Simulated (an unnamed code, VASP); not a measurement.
## Cross-check of SrO between VASP and the unnamed code

Wanted: the spread between two codes on one cell, functional and k mesh. The structure shown is the end of the unnamed-code relaxation below.

Program: the unnamed code. Level of theory: plane waves, with VASP 6.6.1 beside it; PBEsol. Results are calculated unless marked as measured.

## Step 1: Starting point

It takes space group I4/mmm (No. 139, tetragonal). Conventional cell: a = 3.550 Å, b = 3.550 Å, c = 5.180 Å, α = 90.00°, β = 90.00°, γ = 90.00°. Sr has 6 O at 2.51 to 2.59 Å nearest. O has 6 Sr at 2.51 to 2.59 Å nearest. Farther neighbours and most contacts between anions are not listed.

## Step 2: unnamed code: relaxation, PBEsol

The unnamed code runs on its PAW soft_1 files.

This run makes the geometry at which the two programs are then compared.

File input.yaml:

```yaml
crystal:
  lattice:
    - [3.54974032, 0.0, 0.0]
    - [0.0, 3.54974032, 0.0]
    - [0.0, 0.0, 5.184012504]
  atoms:
    - { symbol: Sr, position: [0.0, 0.0, 0.0] }
    - { symbol: Sr, position: [0.5, 0.5, 0.5] }
    - { symbol: O, position: [0.0, 0.0, 0.5] }
    - { symbol: O, position: [0.5, 0.5, 0.0] }
kpoints:
  mp_grid: { grid: [8, 8, 6] }
scf:
  occupations: { method: fermi_dirac, width: 0.02 }
hamiltonian:
  xc: pbesol
  pseudopotentials: { kind: paw, paw: { folder: soft_1 }, xc_functional: pbe }
basis:
  ecutwfc: 600
output:
  forces: true
  stress: true
relax:
  f_tol: 0.005
  max_steps: 70
  cell: { stress_tol: 0.02, p_target: 0, fix: [a, b, alpha, beta, gamma] }
```

Run with:

```console
$ dft run input.yaml --threads 4 --pin off --max-ram 18432MiB --backend cpu --events-out ev --progress --plain --runs-dir out
```

Numbers of over 12 decimals in the logs are rounded to 6 here.

The log of the run:

```text
Engine: dft, aarch64-unknown-linux-gnu
Pseudopotentials: kind: paw
Pseudopotential: Sr, paw, valence charge 10, recommended cutoff 420 eV (normal), soft_1/Sr.paw
Pseudopotential: O, paw, valence charge 6, recommended cutoff 420 eV (normal), soft_1/O.paw
Functional definition: PBEsol
  exchange = pbesol_x
  correlation = pbesol_c
Crystal: 4 atoms, lattice volume = 65.322 Å³
Basis set: ecut = 600 eV, 2165 PW (Γ), exchange–correlation on 60×60×90 points (8 copies of the dense FFT grid, shifted against one another)
Bands: 20, of which v1, the nominal top of the filled ones, is band 16 counted from 1 (15 counted from 0)
Symmetry: 32 space group operations
Space group: I4/mmm (ITA 139), of the structure as read, at distance tolerance 4.0e-5 Å
k-points: 60 of 384
Non-local potential: Sr, projectors of the file, l = 0: 3, l = 1: 2, l = 2: 2
Non-local potential: O, projectors of the file, l = 0: 2, l = 1: 2, l = 2: 1
PAW form: soft (Blöchl's): semilocal exchange-correlation on the pseudo side does not see the compensation charge
PAW frozen core: Sr, regenerated for the run's functional, and the local potential with it (the file was generated under x = pbe(κ = 0.804, μ = 0.219515), c = pbe(β = 0.066725))
PAW frozen core: O, regenerated for the run's functional, and the local potential with it (the file was generated under x = pbe(κ = 0.804, μ = 0.219515), c = pbe(β = 0.066725))
PAW one-centre angular grid: Sr, 110 points (default); XC on 64 Gauss nodes
PAW one-centre angular grid: O, 110 points (default); XC on 64 Gauss nodes
Initial density: superposition of atomic densities (chi_scale 0.1, normalization cell, long waves kept (reshape's long-wave potential 0.00 eV rms))
Initial wavefunctions: pseudopotential atomic-orbital guess
Functional: x = pbesol(κ = 0.804, μ = 0.123457), c = pbesol(β = 0.046)
SCF iter   1: F=—  HF=-8113.230266 eV  |F-HF|=—  |Δ(HF+E_count)|=         —  Δρ=9.48e-2  dr2=4.88e0  ethr=3.10e-3  ⟨swp⟩=9.3  Hψ=8024  notcnv=0
preconditioner: auto → none  [insulator: Δε(μ)=1.803 eV  Ē_g=14.628 eV  σ=0.020 eV  W_gap=1.00  n_scr=14 (ndim 8)  ℏωp=24.3 eV  f_vac=0.000  D(μ)=0.00/eV (n_scr^D=0)  ε∞_Penn≈3.8]
SCF iter   2: F=—  HF=-8112.189411 eV  |F-HF|=—  |Δ(HF+E_count)|=    1.04e0  Δρ=1.61e-2  dr2=1.76e-1  ethr=3.10e-3  ⟨swp⟩=3.5  Hψ=3125  notcnv=0
SCF iter   3: F=—  HF=-8112.223535 eV  |F-HF|=—  |Δ(HF+E_count)|=   3.41e-2  Δρ=7.93e-3  dr2=3.71e-2  ethr=5.51e-4  ⟨swp⟩=2.2  Hψ=1652  notcnv=0
SCF iter   4: F=—  HF=-8112.245966 eV  |F-HF|=—  |Δ(HF+E_count)|=   2.24e-2  Δρ=8.18e-4  dr2=3.90e-4  ethr=1.16e-4  ⟨swp⟩=3.9  Hψ=2410  notcnv=0
SCF iter   5: F=—  HF=-8112.246090 eV  |F-HF|=—  |Δ(HF+E_count)|=   1.24e-4  Δρ=1.20e-4  dr2=3.03e-6  ethr=1.22e-6  ⟨swp⟩=2.1  Hψ=2160  notcnv=0
SCF iter   6: F=—  HF=-8112.246106 eV  |F-HF|=—  |Δ(HF+E_count)|=   1.59e-5  Δρ=1.16e-5  dr2=4.56e-8  ethr=3.13e-10  ⟨swp⟩=6.1  Hψ=5648  notcnv=0
SCF iter   7: F=-8112.246106 eV  HF=-8112.246106 eV  |F-HF|=8.00e-11  |Δ(HF+E_count)|=   6.42e-9  Δρ=1.18e-6  dr2=1.67e-10  ethr=1.43e-10  ⟨swp⟩=3.0  Hψ=5204  notcnv=0
SCF 1 converged in 7 iterations: F = -8112.246106 eV  dr2 = 1.67e-10
  greatest PAW one-centre occupation: 0.987 electrons in one spin orbital (limit 2), on the Sr atom at site 1 (counted from 0), in its partial waves of l = 0
relax step   1: F+E_penalty+E_count = -8112.24610581 eV  Δ(F+E_penalty+E_count) = +0.000e0 eV  max|allowed force component| = 4.967e-30 eV/Å  Δτ_max = 0.0000 Å  P = +3.088 GPa  Ω = 65.322 Å³  fix = [a, b, alpha, beta, gamma]  reactions: a +4.704, b +4.704 GPa  (7 SCF iters, dr2 threshold 1.00e-7 eV, accepted)
[...]
relax step   2: F+E_penalty+E_count = -8112.24613020 eV  Δ(F+E_penalty+E_count) = -2.439e-5 eV  max|allowed force component| = 1.787e-30 eV/Å  Δτ_max = 0.0000 Å  P = +3.193 GPa  Ω = 65.248 Å³  energy of the carried Pulay correction = +2.339e-6 eV  fix = [a, b, alpha, beta, gamma]  reactions: a +4.765, b +4.765 GPa  (6 SCF iters, dr2 threshold 5.26e-8 eV, accepted)
[...]
relax step   3: F+E_penalty+E_count = -8112.24613256 eV  Δ(F+E_penalty+E_count) = -2.361e-6 eV  max|allowed force component| = 4.548e-30 eV/Å  Δτ_max = 0.0000 Å  P = +3.166 GPa  Ω = 65.267 Å³  energy of the carried Pulay correction = +1.738e-6 eV  fix = [a, b, alpha, beta, gamma]  reactions: a +4.749, b +4.749 GPa  (6 SCF iters, dr2 threshold 6.29e-9 eV, accepted)
[...]
relax step   4: F+E_penalty+E_count = -8112.24613103 eV  Δ(F+E_penalty+E_count) = +1.536e-6 eV  max|allowed force component| = 4.413e-30 eV/Å  Δτ_max = 0.0000 Å  P = +3.166 GPa  Ω = 65.267 Å³  fix = [a, b, alpha, beta, gamma]  reactions: a +4.749, b +4.749 GPa  stress off target by 3.09e-4 GPa on what of the cell is left free  SCF on the basis re-selected at this cell (its energy is not comparable with the rows above)  (7 SCF iters)
basis re-selected at this cell: Δ(F+E_penalty+E_count) = +1.536e-6 eV, ΔP = -0.000 GPa vs the last step (what re-selecting the basis moved, of the pressure what is left beyond the Pulay correction that the steps carried, after the strain that the cell walked since its last selection, with what the two solves' SCF thresholds leave and, on support functions, any second-order correction that the steps lacked; it is no m [...]
SCF converged after 7 iterations
Free energy (F): -8112.246131 eV
Harris-Foulkes:  -8112.246131 eV  (|F-HF|=6.37e-12)
Internal energy: -8112.246131 eV  (E = F + TS)
E sigma→0 (E₀):  -8112.246131 eV
Fermi energy:    9.842511 eV
--- Per-component energies (eV) ---
  E_band       = -101.848292
  E_kinetic    = 809.430043
  E_local      = -1722.687189  (includes V_loc(G=0)·N_el)
  E_nonlocal   = 574.707349
  E_hartree    = 453.455769
  E_xc         = -493.833125
  E_vxc        = -498.719304  (∫ρ·V_xc dr)
  E_paw        = -5593.089895  (= ΣΔE_a)
  E_vpaw       = -171.491123  (= ΣTr[D̂ρ^β])
  E_aug_tail   = 0.000372  (compensation charges beyond the density's cutoff)
  E_ewald      = -2140.568727
  E_core_change = 0.339272  (= ΣΔE_core)
  E_smearing   = -0.000000  (= −TS)
  E_closure    = 0.000000  (closes the sum)
  Σ components = -8112.246131   (vs F -8112.246131, Δ=0.00e0)
--- Forces (eV/Å), atoms counted from 1 ---
  atom   1  Sr    -0.00000000    -0.00000000     0.00000000
  atom   2  Sr     0.00000000    -0.00000000     0.00000000
  atom   3  O      0.00000000     0.00000000     0.00000000
  atom   4  O     -0.00000000     0.00000000     0.00000000
  max |Σ_I F_I| component: 3.30e-30 eV/Å
--- Stress (GPa, compression-positive) ---
        4.749248       0.000000       0.000000
        0.000000       4.749248       0.000000
        0.000000       0.000000      -0.000309
  P = ⅓ Tr σ = 3.1661 GPa (31.661 kbar)
--- Relaxed structure (3 steps of the walk, 3 accepted, 1 SCFs on fresh bases) ---
  F+E_penalty+E_count = -8112.24613103 eV   max|allowed force component| = 4.413e-30 eV/Å   (the final SCF, on the basis selected at the relaxed cell)
  cell:  # Å, volume = 65.2669 Å³
    - [3.54974032, 0, 0.0]
    - [0, 3.54974032, 0.0]
    - [0.0, 0.0, 5.179644]
  atoms:
    - { symbol: Sr, position: [0, 0, 0.0] }
    - { symbol: Sr, position: [0.5, 0.5, 0.5] }
    - { symbol: O, position: [0, 0.0, 0.5] }
    - { symbol: O, position: [0.5, 0.5, 0.0] }
```

Together with a second run for the bands (not shown), it took 9.7 s on 4 threads of Arm Neoverse V2, shared host.

Reading the cycles: dr2 is the Hartree energy of the density residual (eV), the measure of convergence; HF is the Harris–Foulkes estimate of the energy, which meets the free energy F at convergence.

## Step 3: VASP: single point, PBEsol

The same cell, functional, mesh and smearing now go to VASP, with its own data sets.

Lines of VASP's logs that name or quote its potential files are left out.

File INCAR:

```
PREC = Accurate ; ENCUT = 520
EDIFF = 1E-6 ; ISMEAR = -1
SIGMA = 0.02 ; LREAL = F
LASPH = T ; NELM = 100
ALGO = Normal ; ISIF = 2
LWAVE = F ; LCHARG = F
GGA = PS ; NBANDS = 24
```

File POSCAR:

```
SrO
1.0
    3.5497403200      0.0000000000      0.0000000000
    0.0000000000      3.5497403200      0.0000000000
    0.0000000000      0.0000000000      5.1796443276
Sr O
2 2
Direct
    0.0000000000      0.0000000000      0.0000000000
    0.5000000000      0.5000000000      0.5000000000
    0.0000000000      0.0000000000      0.5000000000
    0.5000000000      0.5000000000      0.0000000000
```

File KPOINTS:

```
Automatic mesh
0
Gamma
  8 8 6
```

The projector-augmented-wave data sets are Sr_sv and O (PBE family, release 64).

Run with:

```console
$ mpirun -np 1 vasp_std > vasp.out
```

The log of the run:

```text
[banner, memory and clock lines left out]
POSCAR found type information on POSCAR SrO
 POSCAR found :  2 types and       4 ions
|                                                                             |
|                                                                             |
|     You enforced a specific xc type in the INCAR file but a different       |
|     [... a line on the potential file left out ...]
|     I HOPE YOU KNOW WHAT YOU ARE DOING!                                     |
|                                                                             |

 LDA part: xc-table for (Slater+PW92), standard interpolation
 POSCAR, INCAR and KPOINTS ok, starting setup
 FFT: planning ... GRIDC
 FFT: planning ... GRID_SOFT
 FFT: planning ... GRID
 WAVECAR not read
 entering main loop
N       E                     dE             d eps       ncg     rms          rms(c)
DAV:   1     0.180911909896E+03    0.18091E+03   -0.16975E+04  2880   0.130E+03
DAV:   2    -0.186681041580E+02   -0.19958E+03   -0.18594E+03  3992   0.285E+02
DAV:   3    -0.289252176890E+02   -0.10257E+02   -0.10182E+02  4432   0.589E+01
DAV:   4    -0.292212148111E+02   -0.29600E+00   -0.29589E+00  3832   0.782E+00
DAV:   5    -0.292233692553E+02   -0.21544E-02   -0.21544E-02  3960   0.785E-01    0.264E+01
DAV:   6    -0.254283603117E+02    0.37950E+01   -0.17745E+01  3440   0.234E+01    0.317E+01
DAV:   7    -0.253174088711E+02    0.11095E+00   -0.14096E+00  3744   0.640E+00    0.214E+01
DAV:   8    -0.252504374716E+02    0.66971E-01   -0.63884E-01  3024   0.522E+00    0.204E+00
DAV:   9    -0.252284060940E+02    0.22031E-01   -0.82763E-02  3984   0.184E+00    0.510E-01
DAV:  10    -0.252297810675E+02   -0.13750E-02   -0.71938E-03  3568   0.462E-01    0.234E-01
DAV:  11    -0.252298083807E+02   -0.27313E-04   -0.93180E-04  3880   0.169E-01    0.240E-02
DAV:  12    -0.252298436617E+02   -0.35281E-04   -0.10213E-04  3776   0.532E-02    0.372E-02
DAV:  13    -0.252298376078E+02    0.60539E-05   -0.14759E-05  3048   0.242E-02    0.169E-02
DAV:  14    -0.252298376568E+02   -0.49020E-07   -0.35966E-06  3272   0.114E-02
   1 F= -.25229838E+02 E0= -.25229838E+02  d E =-.348544E-12
```

OUTCAR, selected parts (step 3):

```text
 ion  position               nearest neighbor table
   1  0.000  0.000  0.000-   4 2.51   4 2.51   4 2.51   4 2.51   3 2.59   3 2.59   2 3.61   2 3.61
                             2 3.61   2 3.61   2 3.61   2 3.61   2 3.61   2 3.61
   2  0.500  0.500  0.500-   3 2.51   3 2.51   3 2.51   3 2.51   4 2.59   4 2.59   1 3.61   1 3.61
                             1 3.61   1 3.61   1 3.61   1 3.61   1 3.61   1 3.61
   3  0.000  0.000  0.500-   2 2.51   2 2.51   2 2.51   2 2.51   1 2.59   1 2.59
   4  0.500  0.500  0.000-   1 2.51   1 2.51   1 2.51   1 2.51   2 2.59   2 2.59

   2 primitive cells build up your supercell.

   2 primitive cells build up your supercell.

----------------------------------------------------------------------------------------

  volume of cell :      32.6335

  direct lattice vectors                    reciprocal lattice vectors
     1.774870160 -1.774870160 -2.589822164     0.281710748  0.000000000 -0.193063449
    -1.774870160  1.774870160 -2.589822164    -0.000000000  0.281710748 -0.193063449
     1.774870160  1.774870160  2.589822164     0.281710748  0.281710748  0.000000000

 Following reciprocal coordinates:
            Coordinates               Weight
  0.000000  0.000000  0.000000      1.000000
  0.125000  0.000000  0.000000      4.000000
  0.250000  0.000000  0.000000      4.000000
  0.375000  0.000000  0.000000      4.000000
  0.500000  0.000000  0.000000      2.000000
  0.125000  0.125000  0.000000      4.000000
[...]
10     -11.8598      2.00000
     11       0.9685      2.00000
     12       1.1936      2.00000
     13       1.6598      2.00000
     14       1.6598      2.00000
     15       1.7001      2.00000
     16       1.7001      2.00000
     17       5.0130      0.00000
     18       6.2292      0.00000
     19       7.4401      0.00000
     20       8.3203      0.00000
     21       8.3203      0.00000
     22       9.5321      0.00000
     23      10.3862      0.00000
     24      10.5346      0.00000

 k-point    17 :       0.1250    0.0000    0.1667
  band No.  band energies     occupation
      1     -30.3819      2.00000
      2     -30.2170      2.00000
      3     -13.9271      2.00000
      4     -13.7947      2.00000
      5     -12.7917      2.00000
      6     -12.3481      2.00000
      7     -12.0428      2.00000
      8     -12.0334      2.00000
      9     -11.9989      2.00000
     10     -11.6636      2.00000
     11       0.9242      2.00000
     12       1.0654      2.00000
     13       1.3509      2.00000
     14       1.4142      2.00000
     15       1.4776      2.00000
     16       1.4935      2.00000
     17       5.4740      0.00000
     18       6.6725      0.00000
     19       7.6651      0.00000
     20       8.3039      0.00000
     21       8.4616      0.00000
     22       9.8116      0.00000
     23      10.6161      0.00000
     24      10.9310      0.00000

 k-point    18 :       0.2500    0.0000    0.1667
  band No.  band energies     occupation
      1     -30.3395      2.00000
      2     -30.2125      2.00000
      3     -14.3309      2.00000
      4     -14.2463      2.00000
      5     -12.7600      2.00000
      6     -12.2658      2.00000
      7     -12.1132      2.00000
      8     -12.0216      2.00000
      9     -11.5045      2.00000
     10     -11.2865      2.00000
     11       0.4892      2.00000
     12       0.5736      2.00000
     13       0.9719      2.00000
     14       1.0450      2.00000
     15       1.0646      2.00000
     16       1.1595      2.00000
     17       6.6408      0.00000
     18       7.5906      0.00000
     19       7.6990      0.00000
     20       8.8759      0.00000
     21       9.0723      0.00000
     22       9.6443      0.00000
     23      10.9042      0.00000
     24      11.2790      0.00000

 k-point    19 :       0.3750    0.0000    0.1667
  band No.  band energies     occupation
      1     -30.2870      2.00000
      2     -30.2178      2.00000
      3     -14.6543      2.00000
      4     -14.6104      2.00000
      5     -12.6074      2.00000
      6     -12.2433      2.00000
      7     -12.1628      2.00000
      8     -12.0287      2.00000
      9     -11.1259      2.00000
     10     -11.0096      2.00000
     11      -0.0591      2.00000
     12       0.0146      2.00000
     13       0.6540      2.00000
     14       0.6780      2.00000
     15       0.8962      2.00000
     16       1.0043      2.00000
     17       7.7047      0.00000
     18       8.0375      0.00000
     19       8.5720      0.00000
     20       8.8427      0.00000
     21       9.5302      0.00000
     22      10.2145      0.00000
     23      11.0477      0.00000
     24      11.2251      0.00000

 [... further k-points ...]

------------------------ aborting loop because EDIFF is reached ----------------------------------------

  FORCE on cell =-STRESS in cart. coord.  units (eV):
  Direction    XX          YY          ZZ          XY          YZ          ZX
  --------------------------------------------------------------------------------------
  augment    20.21601    20.21601    19.92294    -0.00000    -0.00000     0.00000
  -------------------------------------------------------------------------------------
  Total        2.2696321      2.2696321      0.2266099      0.0000000      0.0000000      0.0000000
  in kB       55.7151033     55.7151033      5.5628369      0.0000000      0.0000000      0.0000000
  external PRESSURE =      38.9976812 kB  Pullay stress =       0.0000000 kB

 VOLUME and BASIS-vectors are now :
 -----------------------------------------------------------------------------
  energy-cutoff  :      520.00
  volume of cell :       65.27
      direct lattice vectors                 reciprocal lattice vectors
     3.549740320  0.000000000  0.000000000     0.281710748  0.000000000  0.000000000
     0.000000000  3.549740320  0.000000000     0.000000000  0.281710748  0.000000000
     0.000000000  0.000000000  5.179644328     0.000000000  0.000000000  0.193063449

 POSITION                                       TOTAL-FORCE (eV/Angst)
 -----------------------------------------------------------------------------------
      0.00000      0.00000      0.00000         0.000000     -0.000000      0.000000
      1.77487      1.77487      2.58982        -0.000000     -0.000000     -0.000000
      0.00000      0.00000      2.58982        -0.000000      0.000000      0.000000
      1.77487      1.77487      0.00000         0.000000      0.000000      0.000000
 -----------------------------------------------------------------------------------
    total drift:                                0.000000      0.000000      0.000000

  FREE ENERGIE OF THE ION-ELECTRON SYSTEM (eV)
  ---------------------------------------------------
  free  energy   TOTEN  =       -25.2298376568 eV

  energy  without entropy=      -25.2298376568  energy(sigma->0) =      -25.22983766

[... 5 further parts left out ...]
```

The run ends at a pressure of 3.90 GPa.

## Step 4: Comparison

Known differences besides the potentials themselves: the cutoff is 600 eV in the unnamed code and 520 eV in VASP; the unnamed code makes its cores anew for this functional, VASP keeps those of its PBE data sets; the unnamed code's pressure holds a Pulay correction, VASP's none. Total energies have different zeros and are not compared.

Both answers:

| quantity | unnamed code | VASP | difference |
| --- | --- | --- | --- |
| pressure (GPa) | 3.17 | 3.90 | -0.73 |
| gap on the k mesh (eV) | 3.101 | 3.046 | +0.055 |

A gap on the mesh is an upper bound, since the band edges may lie between its points.

## Step 5: Summary of results

| Property | Result |
| --- | --- |
| difference in gap on the k mesh (single point, PBEsol) | 0.055 eV |
| difference in pressure (single point, PBEsol) | -0.73 GPa |

What this shows: The difference in pressure is -0.73 GPa (single point, PBEsol), within the 1 GPa picked in this series as the mark of a large difference. How closely two codes agree says nothing of how well the functional describes the real material.

[Lines on the potential files, build, host, timing and source positions are cut from VASP's logs without a mark.]

[Logs are printed without paths, hosts, clocks, repeated set-up lines and the standing remarks that a program may print on its own settings, such as how far it seeks lower states.]

[Hosts, paths, dates, database ids (printed as entryN), source tags and the programs' standing remarks are cut or masked in the printed files.]

[VASP runs that did not converge can be left out without a line of their own.]
